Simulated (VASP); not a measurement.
Computed with PBE GGA, VASP's PBE PAW potentials (set 64) (plane waves; VASP).

VASP input:

### KPOINTS
```
Automatic mesh
0
gamma
 6 6 6
0 0 0
```

POSCAR:
```
Mg2Si
1.0
  0.0000000000   3.1750000000   3.1750000000
  3.1750000000   0.0000000000   3.1750000000
  3.1750000000   3.1750000000   0.0000000000
Mg Si
2 1
Direct
  0.2389763780   0.2610236220   0.2767716535
  0.7500000000   0.7500000000   0.7500000000
  0.0000000000   0.0000000000   0.0000000000
```

INCAR:
```
ISIF = 3   ! ions, shape and volume
EDIFFG = -0.001
NELM = 100   ! most electronic steps
ISMEAR = 0   ! Gaussian
PREC = Accurate
LREAL = .FALSE.
EDIFF = 1E-7   ! SCF stop (eV)
ENCUT = 400
GGA = PE   ! PBE
IBRION = 2   ! conjugate gradients
ALGO = Normal   ! blocked Davidson
LWAVE = .FALSE.
LASPH = .TRUE.   ! aspherical one-centre terms
SYSTEM = Mg2Si
LCHARG = .FALSE.
SIGMA = 0.05   ! width (eV)
NSW = 40   ! most ionic steps
```

POTCAR, in this order: Mg Si (PBE.64 set). Program: vasp_std.

Q: What will the output report for the number of irreducible k-points (NKPTS), number of bands (NBANDS), largest plane-wave count, number of space-group operations, FFT grid (NGX, NGY, NGZ)?

A: 
```
Property                                      Result
--------------------------------------  ------------
number of irreducible k-points (NKPTS)           112
number of bands (NBANDS)                           8
largest plane-wave count                        1211
number of space-group operations                   1
FFT grid (NGX, NGY, NGZ)                30 × 30 × 30
```

The compound is Mg2Si in the antifluorite structure. In the starting cell one Mg atom is displaced from its ideal site, which removes all symmetry but the identity. This run relaxes it.
